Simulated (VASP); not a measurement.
All values below come from PBE GGA, VASP's PBE PAW potentials (set 64) (plane waves; VASP).

A VASP calculation is set up with these files.

File POSCAR:
```
In32P31Si
1
   11.9995217336     0.0000000000     0.0000000000
    0.0000000000    11.9995217336    -0.0000000000
   -0.0000000000    -0.0000000000    11.9995217336
In P Si
32 31 1
Direct
  0.5000000000   0.0000000000   0.0000000000
  0.7500000000   0.2500000000   0.0000000000
  0.7500000000   0.0000000000   0.2500000000
  0.0000000000   0.0000000000   0.0000000000
  0.2500000000   0.2500000000   0.0000000000
  0.5000000000   0.5000000000   0.0000000000
  0.7500000000   0.7500000000   0.0000000000
  0.2500000000   0.0000000000   0.2500000000
  0.5017240000   0.2541880000   0.2511650000
  0.7457810000   0.4963570000   0.2505820000
  0.5000000000   0.0000000000   0.5000000000
  0.7463780000   0.2481440000   0.4964710000
  0.7500000000   0.0000000000   0.7500000000
  0.0000000000   0.5000000000   0.0000000000
  0.2500000000   0.7500000000   0.0000000000
  0.0000000000   0.2500000000   0.2500000000
  0.2500000000   0.5000000000   0.2500000000
  0.5000000000   0.7500000000   0.2500000000
  0.0000000000   0.0000000000   0.5000000000
  0.2500000000   0.2500000000   0.5000000000
  0.4982190000   0.5003390000   0.4967140000
  0.7500000000   0.7500000000   0.5000000000
  0.2500000000   0.0000000000   0.7500000000
  0.5000000000   0.2500000000   0.7500000000
  0.7500000000   0.5000000000   0.7500000000
  0.0000000000   0.7500000000   0.2500000000
  0.0000000000   0.5000000000   0.5000000000
  0.2500000000   0.7500000000   0.5000000000
  0.0000000000   0.2500000000   0.7500000000
  0.2500000000   0.5000000000   0.7500000000
  0.5000000000   0.7500000000   0.7500000000
  0.0000000000   0.7500000000   0.7500000000
  0.6250000000   0.1250000000   0.1250000000
  0.8750000000   0.3750000000   0.1250000000
  0.8750000000   0.1250000000   0.3750000000
  0.1250000000   0.1250000000   0.1250000000
  0.3750000000   0.3750000000   0.1250000000
  0.6250000000   0.6250000000   0.1250000000
  0.8750000000   0.8750000000   0.1250000000
  0.3750000000   0.1250000000   0.3750000000
  0.8750000000   0.6250000000   0.3750000000
  0.6250000000   0.1250000000   0.6250000000
  0.8750000000   0.3750000000   0.6250000000
  0.8750000000   0.1250000000   0.8750000000
  0.1250000000   0.6250000000   0.1250000000
  0.3750000000   0.8750000000   0.1250000000
  0.1250000000   0.3750000000   0.3750000000
  0.3750000000   0.6250000000   0.3750000000
  0.6250000000   0.8750000000   0.3750000000
  0.1250000000   0.1250000000   0.6250000000
  0.3750000000   0.3750000000   0.6250000000
  0.6250000000   0.6250000000   0.6250000000
  0.8750000000   0.8750000000   0.6250000000
  0.3750000000   0.1250000000   0.8750000000
  0.6250000000   0.3750000000   0.8750000000
  0.8750000000   0.6250000000   0.8750000000
  0.1250000000   0.8750000000   0.3750000000
  0.1250000000   0.6250000000   0.6250000000
  0.3750000000   0.8750000000   0.6250000000
  0.1250000000   0.3750000000   0.8750000000
  0.3750000000   0.6250000000   0.8750000000
  0.6250000000   0.8750000000   0.8750000000
  0.1250000000   0.8750000000   0.8750000000
  0.6208970000   0.3719300000   0.3762380000
```

### KPOINTS
```
kpoints
0
gamma
 1 1 1
```

INCAR:
```
SYSTEM  =  In32P31Si
PREC  =  Normal; ENCUT  =  400; LREAL  =  Auto
LASPH  =  .TRUE.; ISYM  =  0
EDIFF  =  1E-5; NELM  =  100; NELMIN  =  4
ALGO  =  Fast; LMAXMIX  =  4
ISMEAR  =  0; SIGMA  =  0.05
GGA  =  PE
ISPIN  =  2; MAGMOM  =  64*0.0156; NUPDOWN  =  1
IBRION  =  2; NSW  =  60; ISIF  =  2
EDIFFG  =  -0.03
LWAVE  =  .TRUE.; LCHARG  =  .FALSE.; LORBIT  =  10
```

POTCAR, in this order: In P Si (PBE.64 set). Program: vasp_gam.

The run wrote:

**OSZICAR**
```
       N       E                     dE             d eps       ncg     rms          rms(c)
DAV:   1     0.154821939840E+04    0.15482E+04   -0.87345E+04   640   0.109E+03
DAV:   2    -0.794298775490E+02   -0.16276E+04   -0.15554E+04   808   0.195E+02
DAV:   3    -0.268604794290E+03   -0.18917E+03   -0.18629E+03   760   0.693E+01
DAV:   4    -0.275139088926E+03   -0.65343E+01   -0.64804E+01   720   0.148E+01
DAV:   5    -0.275387148712E+03   -0.24806E+00   -0.24756E+00   864   0.283E+00    0.305E+01
RMM:   6    -0.262881449541E+03    0.12506E+02   -0.24275E+01   640   0.629E+00    0.177E+01
RMM:   7    -0.262015296486E+03    0.86615E+00   -0.29121E+01   640   0.661E+00    0.586E+00
RMM:   8    -0.261556685752E+03    0.45861E+00   -0.51020E+00   640   0.360E+00    0.241E+00
RMM:   9    -0.261539145793E+03    0.17540E-01   -0.47665E-01   658   0.137E+00    0.130E+00
RMM:  10    -0.261554928772E+03   -0.15783E-01   -0.11694E-01   675   0.558E-01    0.100E+00
RMM:  11    -0.261547657535E+03    0.72712E-02   -0.23766E-02   643   0.284E-01    0.493E-01
RMM:  12    -0.261553197876E+03   -0.55403E-02   -0.67587E-02   672   0.356E-01    0.422E-01
RMM:  13    -0.261549950049E+03    0.32478E-02   -0.68995E-03   640   0.162E-01    0.224E-01
RMM:  14    -0.261549549371E+03    0.40068E-03   -0.21964E-03   647   0.755E-02    0.121E-01
RMM:  15    -0.261549617325E+03   -0.67953E-04   -0.21532E-03   641   0.699E-02    0.103E-01
RMM:  16    -0.261549634120E+03   -0.16795E-04   -0.32574E-04   651   0.342E-02    0.330E-02
RMM:  17    -0.261549646923E+03   -0.12803E-04   -0.12910E-04   653   0.161E-02    0.348E-02
RMM:  18    -0.261549634487E+03    0.12435E-04   -0.12339E-05   384   0.628E-03    0.264E-02
RMM:  19    -0.261549614532E+03    0.19955E-04   -0.56990E-05   568   0.984E-03    0.704E-03
RMM:  20    -0.261549613871E+03    0.66156E-06   -0.16227E-05   384   0.607E-03
   1 F= -.26154961E+03 E0= -.26153116E+03  d E =-.261550E+03  mag=     1.0000
       N       E                     dE             d eps       ncg     rms          rms(c)
DAV:   1    -0.261592035029E+03   -0.42420E-01   -0.10033E+00   736   0.163E+00    0.639E-01
RMM:   2    -0.261598330736E+03   -0.62957E-02   -0.78820E-02   640   0.536E-01    0.176E-01
RMM:   3    -0.261599348161E+03   -0.10174E-02   -0.15481E-02   677   0.247E-01    0.112E-01
RMM:   4    -0.261599317069E+03    0.31092E-04   -0.25248E-03   672   0.105E-01    0.663E-02
RMM:   5    -0.261599307393E+03    0.96755E-05   -0.79487E-04   650   0.543E-02    0.278E-02
RMM:   6    -0.261599331004E+03   -0.23610E-04   -0.25141E-04   720   0.279E-02    0.217E-02
RMM:   7    -0.261599328998E+03    0.20055E-05   -0.42259E-05   465   0.113E-02
   2 F= -.26159933E+03 E0= -.26158060E+03  d E =-.497151E-01  mag=     1.0000
       N       E                     dE             d eps       ncg     rms          rms(c)
DAV:   1    -0.261604141832E+03   -0.48108E-02   -0.26421E-01   752   0.836E-01    0.330E-01
RMM:   2    -0.261605743102E+03   -0.16013E-02   -0.20269E-02   640   0.275E-01    0.897E-02
RMM:   3    -0.261605975628E+03   -0.23253E-03   -0.37493E-03   665   0.126E-01    0.550E-02
RMM:   4    -0.261605977266E+03   -0.16378E-05   -0.67518E-04   676   0.548E-02    0.361E-02
RMM:   5    -0.261605972373E+03    0.48933E-05   -0.18892E-04   635   0.275E-02    0.140E-02
RMM:   6    -0.261605977822E+03   -0.54499E-05   -0.55110E-05   518   0.142E-02
   3 F= -.26160598E+03 E0= -.26158732E+03  d E =-.563640E-01  mag=     1.0000
       N       E                     dE             d eps       ncg     rms          rms(c)
DAV:   1    -0.261610942355E+03   -0.49700E-02   -0.74455E-02   720   0.476E-01    0.180E-01
RMM:   2    -0.261611358467E+03   -0.41611E-03   -0.57281E-03   640   0.152E-01    0.524E-02
RMM:   3    -0.261611440733E+03   -0.82266E-04   -0.12818E-03   702   0.707E-02    0.380E-02
RMM:   4    -0.261611427357E+03    0.13375E-04   -0.14790E-04   641   0.283E-02    0.206E-02
RMM:   5    -0.261611427888E+03   -0.53009E-06   -0.74214E-05   615   0.167E-02
   4 F= -.26161143E+03 E0= -.26159247E+03  d E =-.545007E-02  mag=     1.0000
       N       E                     dE             d eps       ncg     rms          rms(c)
DAV:   1    -0.261613060150E+03   -0.16328E-02   -0.14463E-01   704   0.663E-01    0.252E-01
RMM:   2    -0.261613868585E+03   -0.80844E-03   -0.11246E-02   640   0.212E-01    0.734E-02
RMM:   3    -0.261614034074E+03   -0.16549E-03   -0.25793E-03   702   0.997E-02    0.534E-02
RMM:   4    -0.261614010022E+03    0.24052E-04   -0.30002E-04   643   0.402E-02    0.292E-02
RMM:   5    -0.261614011221E+03   -0.11986E-05   -0.14506E-04   639   0.235E-02    0.123E-02
RMM:   6    -0.261614012433E+03   -0.12123E-05   -0.28092E-05   413   0.114E-02
   5 F= -.26161401E+03 E0= -.26159480E+03  d E =-.803461E-02  mag=     1.0000
       N       E                     dE             d eps       ncg     rms          rms(c)
DAV:   1    -0.261615916363E+03   -0.19051E-02   -0.82299E-02   704   0.506E-01    0.177E-01
RMM:   2    -0.261616370370E+03   -0.45401E-03   -0.60117E-03   640   0.161E-01    0.449E-02
RMM:   3    -0.261616476169E+03   -0.10580E-03   -0.13294E-03   691   0.763E-02    0.409E-02
RMM:   4    -0.261616463809E+03    0.12360E-04   -0.15293E-04   642   0.308E-02    0.230E-02
RMM:   5    -0.261616463454E+03    0.35476E-06   -0.88329E-05   630   0.183E-02
   6 F= -.26161646E+03 E0= -.26159720E+03  d E =-.245102E-02  mag=     1.0000
       N       E                     dE             d eps       ncg     rms          rms(c)
DAV:   1    -0.261616590772E+03   -0.12696E-03   -0.37103E-02   752   0.340E-01    0.120E-01
RMM:   2    -0.261616795918E+03   -0.20515E-03   -0.27994E-03   640   0.110E-01    0.309E-02
RMM:   3    -0.261616851681E+03   -0.55763E-04   -0.66568E-04   699   0.528E-02    0.290E-02
RMM:   4    -0.261616846224E+03    0.54568E-05   -0.72591E-05   610   0.211E-02
   7 F= -.26161685E+03 E0= -.26159757E+03  d E =-.283379E-02  mag=     1.0000
       N       E                     dE             d eps       ncg     rms          rms(c)
DAV:   1    -0.261617909168E+03   -0.10575E-02   -0.62978E-02   704   0.441E-01    0.158E-01
RMM:   2    -0.261618281398E+03   -0.37223E-03   -0.47126E-03   640   0.142E-01    0.379E-02
RMM:   3    -0.261618373671E+03   -0.92273E-04   -0.10187E-03   688   0.673E-02    0.337E-02
RMM:   4    -0.261618366195E+03    0.74756E-05   -0.11890E-04   642   0.274E-02    0.189E-02
RMM:   5    -0.261618366791E+03   -0.59546E-06   -0.66691E-05   612   0.159E-02
   8 F= -.26161837E+03 E0= -.26159909E+03  d E =-.152057E-02  mag=     1.0000
```

File OUTCAR:
```
------------------------ aborting loop because EDIFF is reached ----------------------------------------
  FORCE on cell =-STRESS in cart. coord.  units (eV):
  Direction    XX          YY          ZZ          XY          YZ          ZX
  --------------------------------------------------------------------------------------
  Total        2.9799182      3.0343276      3.0233259      0.0681475     -0.0143007     -0.0175977
  in kB        2.7632687      2.8137223      2.8035205      0.0631930     -0.0132610     -0.0163183
  external PRESSURE =       2.7935038 kB  Pullay stress =       0.0000000 kB
  volume of cell :     1727.79
      direct lattice vectors                 reciprocal lattice vectors
    11.999521734  0.000000000  0.000000000     0.083336655  0.000000000  0.000000000
     0.000000000 11.999521734  0.000000000     0.000000000  0.083336655  0.000000000
     0.000000000  0.000000000 11.999521734     0.000000000  0.000000000  0.083336655
 POSITION                                       TOTAL-FORCE (eV/Angst)
 -----------------------------------------------------------------------------------
      6.00094     11.99471     11.99246        -0.019165      0.011236      0.008283
      9.00088      2.99775      0.00589         0.000307     -0.005374      0.006702
      8.99719      0.00681      2.99789         0.001781      0.003660      0.002870
     11.99855      0.00181      0.00271        -0.000419     -0.001631      0.001999
      2.99242      2.99918     11.99233         0.009972      0.008005      0.012291
      5.99983      6.00403      0.00349        -0.005491      0.001229      0.004588
      8.99866      9.00191     11.99495         0.023297      0.000584     -0.007850
      2.99223     11.99253      3.00206        -0.002144     -0.000011     -0.012713
      6.00183      3.00979      3.00392         0.014648      0.005122      0.005824
      8.98026      5.98130      3.00990         0.012488      0.008630      0.010346
      5.99612      0.00596      5.99802         0.001646      0.002707      0.000142
      8.98380      2.99975      5.98745         0.011284      0.018045      0.002919
      8.99865     11.99202      9.00600         0.010722      0.003955     -0.014590
      0.00095      5.99740     11.99489        -0.008699      0.020415     -0.008292
      3.00213      8.99803      0.00216        -0.005097     -0.000318      0.004888
     11.99209      3.00221      2.99962        -0.003218      0.002386      0.003724
      3.00110      5.99914      2.99819         0.000662     -0.000005     -0.001126
      6.00229      8.99542      2.99699        -0.003795     -0.006218     -0.000702
      0.00437     11.99395      6.00030        -0.006655     -0.002272      0.008282
      3.00610      2.99729      5.99968         0.007755     -0.003028     -0.000196
      5.99928      5.99661      5.99141         0.011490     -0.010335     -0.010464
      8.99989      8.99146      5.99813        -0.006638     -0.010754     -0.006735
      3.00210      0.00234      8.99899        -0.003319      0.001697     -0.002153
      5.99975      3.00340      8.99264         0.009030     -0.001759     -0.002873
      8.99961      5.99769      8.99026        -0.013714     -0.014681     -0.011217
     11.99679      8.99878      3.00516        -0.013225      0.002682     -0.021418
     11.98917      5.99897      5.99908        -0.007428     -0.008570     -0.004054
      2.99170      9.00552      5.99998         0.006063     -0.016434     -0.002113
      0.00157      3.00398      9.00114        -0.006034     -0.008114     -0.005142
      2.99169      5.99721      9.00624         0.003033      0.009584     -0.016501
      6.00354      9.00519      9.00461        -0.014589     -0.005547     -0.010488
     11.99788      8.99660      8.99842        -0.003012     -0.005150      0.000106
      7.49211      1.48833      1.48646        -0.004655      0.003426      0.003427
     10.50915      4.50529      1.48797         0.000219     -0.003754      0.000384
     10.51205      1.48598      4.50183        -0.003261     -0.000440      0.013131
      1.50149      1.49953      1.50083        -0.025802      0.004113     -0.005033
      4.48371      4.49727      1.48234         0.008377      0.002767      0.009338
      7.50540      7.51072      1.48772        -0.000726      0.002797     -0.000947
     10.49948     10.49789      1.49932        -0.002524      0.010364     -0.001105
      4.48487      1.48590      4.49200         0.007140      0.008717     -0.001048
     10.50436      7.50435      4.49052         0.005762      0.009287      0.009749
      7.50130      1.48380      7.51425         0.005565     -0.000208     -0.002818
     10.50696      4.49023      7.50626        -0.001448     -0.001916      0.004083
     10.50164      1.49867     10.49565         0.004198     -0.009272      0.009929
      1.49358      7.50191      1.49824         0.010889      0.000987     -0.008900
      4.49892     10.50381      1.49822        -0.003831     -0.012205     -0.001061
      1.49785      4.49921      4.50309         0.006927     -0.001906      0.000261
      4.48294      7.51709      4.50062         0.010420     -0.017514      0.002662
      7.50031     10.49952      4.50017        -0.006976      0.005729     -0.001823
      1.49658      1.50008      7.50102         0.010119     -0.010080      0.007055
      4.48426      4.50467      7.51270         0.001749      0.008164     -0.003022
      7.49352      7.51134      7.51075        -0.007737      0.003507      0.000384
     10.49934     10.49832      7.49915         0.002278     -0.006277      0.010724
      4.50032      1.50047     10.50028        -0.005115      0.002242     -0.021831
      7.50115      4.50028     10.49975        -0.007686     -0.000137      0.003869
     10.49724      7.49709     10.49668         0.002843      0.007076     -0.000433
      1.49333     10.49742      4.49766         0.006494     -0.009776      0.011453
      1.49697      7.49649      7.49919        -0.008831      0.004532      0.001667
      4.49897     10.49680      7.50141        -0.009923      0.007440      0.002111
      1.49335      4.49966     10.49856         0.008630     -0.006099      0.010816
      4.49751      7.50218     10.49419        -0.005558      0.001610      0.013976
      7.49925     10.49756     10.50145         0.009397     -0.002505      0.006638
      1.49996     10.49929     10.49966        -0.000348      0.000260      0.001009
      7.48895      4.49627      4.50583        -0.008124     -0.000662     -0.008982
 -----------------------------------------------------------------------------------
    total drift:                               -0.025452      0.013536     -0.034163
  FREE ENERGIE OF THE ION-ELECTRON SYSTEM (eV)
  ---------------------------------------------------
  free  energy   TOTEN  =      -261.6183667908 eV

  energy  without entropy=     -261.5798081356  energy(sigma->0) =     -261.59908746

 total charge

# of ion       s       p       d       tot
------------------------------------------
    1        1.165   1.377   0.219   2.761
    2        1.161   1.363   0.215   2.739
    3        1.161   1.364   0.215   2.740
    4        1.163   1.367   0.216   2.745
    5        1.164   1.375   0.218   2.758
    6        1.161   1.362   0.215   2.738
    7        1.164   1.376   0.219   2.759
    8        1.165   1.377   0.219   2.760
    9        1.192   1.394   0.199   2.785
   10        1.193   1.395   0.200   2.788
   11        1.161   1.363   0.215   2.739
   12        1.192   1.395   0.200   2.786
   13        1.164   1.375   0.218   2.757
   14        1.165   1.377   0.219   2.760
   15        1.163   1.366   0.216   2.745
   16        1.161   1.363   0.215   2.740
   17        1.161   1.361   0.214   2.736
   18        1.161   1.362   0.215   2.739
   19        1.164   1.375   0.219   2.758
   20        1.161   1.363   0.215   2.740
...
```
(Selected blocks of OUTCAR.)

CONTCAR:
```
In32P31Si
   1.00000000000000
    11.9995217336000000    0.0000000000000000    0.0000000000000000
     0.0000000000000000   11.9995217336000000    0.0000000000000000
     0.0000000000000000    0.0000000000000000   11.9995217336000000
  In              P               Si
    32    31     1
Direct
     0.5000985713688971    0.9995987700987409    0.9994113090114743
     0.7501030870842536    0.2498225122335727    0.0004906346825699
     0.7497955173048205    0.0005672408711515    0.2498340753602097
     0.9999191677334704    0.0001505065681871    0.0002255396241908
     0.2493786476941230    0.2499420303789057    0.9994008686613201
     0.5000054081610040    0.5003555495666582    0.0002910838733465
     0.7499186181844795    0.7501893893313764    0.9996193867711415
     0.2493622993650670    0.9994174082924819    0.2501812913278457
     0.5001721683936626    0.2508254850160598    0.2503365871979048
     0.7483851018014719    0.4984615162291113    0.2508351969273286
     0.4996967379455191    0.0004966092476534    0.4998548468201136
     0.7486801796729292    0.2499892209173192    0.4989739109179365
     0.7499174278053383    0.9993751394858398    0.7505295736211702
     0.0000789877605690    0.4998029973256317    0.9996137146059906
     0.2501876866913502    0.7498655257146122    0.0001797525404790
     0.9993810260229485    0.2501944394521146    0.2499782817103904
     0.2501019938019197    0.4999483618676450    0.2498594751877299
     0.5002107027939977    0.7496485443816486    0.2497590935722669
     0.0003642866342661    0.9995355915683930    0.5000446874286590
     0.2505182986666383    0.2497839164606595    0.4999933736004043
     0.4999596796952225    0.4997377848241210    0.4993043114487444
     0.7500206703480494    0.7493182126296195    0.4998637685515018
     0.2501847841778528    0.0001952390159135    0.7499453769893057
     0.4999993772402282    0.2502935331829192    0.7494164354870338
     0.7499976566168471    0.4998274535235422    0.7492180916315445
     0.9997726288797235    0.7499285282935362    0.2504403879981447
     0.9991376024829552    0.4999342229441033    0.4999435143298243
     0.2493185730622451    0.7504899295920062    0.5000182004813227
     0.0001307374043091    0.2503415800252992    0.7501245147878677
     0.2493176760366106    0.4997874856102160    0.7505497098502811
     0.5003149642697855    0.7504625135833771    0.7504141066674876
     0.9998635618669605    0.7497466666975444    0.7498986338060741
     0.6243672373710082    0.1240320733427623    0.1238766364461795
     0.8757974706987917    0.3754557072108565    0.1240023335633001
     0.8760393081684051    0.1238369582958285    0.3751671841813335
     0.1251291538678470    0.1249656139048027    0.1250742728704913
     0.3736574388979323    0.3747878435864099    0.1235328697393745
     0.6254749277820405    0.6259178838813108    0.1239816742095600
     0.8749913176660438    0.8748594297050336    0.1249481342630624
     0.3737539653472909    0.1238303494629830    0.3743481812105680
     0.8753979643735269    0.6253875678606992    0.3742247483885080
     0.6251332556089890    0.1236550488521967    0.6262124824535674
     0.8756146107782778    0.3742010278935280    0.6255467832148224
     0.8751719325716146    0.1248945097072597    0.8746725910158735
     0.1244703583741857    0.6251843642372226    0.1248583591360094
     0.3749247429595235    0.8753526943864378    0.1248569597555108
     0.1248261349364262    0.3749493750024716    0.3752725349835558
     0.3735931798757992    0.6264491705923217    0.3750664348959442
     0.6250505503243803    0.8749945340524755    0.3750294816261614
     0.1247196931409492    0.1250116612774503    0.6251102604753955
     0.3737032612765470    0.3754040408046997    0.6260832694564591
     0.6244849085629098    0.6259697704104097    0.6259210394349703
     0.8749799609722578    0.8748952764368195    0.6249544515532891
     0.3750412932037743    0.1250441573270923    0.8750579399910215
     0.6251204664450863    0.3750384424471252    0.8750140797857896
     0.8748046235092714    0.6247821457588202    0.8747582943470249
     0.1244488257015187    0.8748195226694642    0.3748201875269425
     0.1247528748163728    0.6247321022096802    0.6249576060990893
     0.3749289915932891    0.8747681702353866    0.6251422257267233
     0.1244504051549979    0.3749866184996449    0.8749151351434884
     0.3748076939145725    0.6252066743504396    0.8745507930485599
     0.6249624422947369    0.8748316352311962    0.8751560798231284
     0.1250019845068566    0.8749753758501836    0.8750065201660748
     0.6241041983372633    0.3747043495870295    0.3755007199966167
```

The supercell is sampled at Γ alone, which is coarse: total energies, pressure and levels can be off, energies of defects by several tenths of an eV.

The cell is a supercell with a defect, built from InP (zinc blende): Si_P.
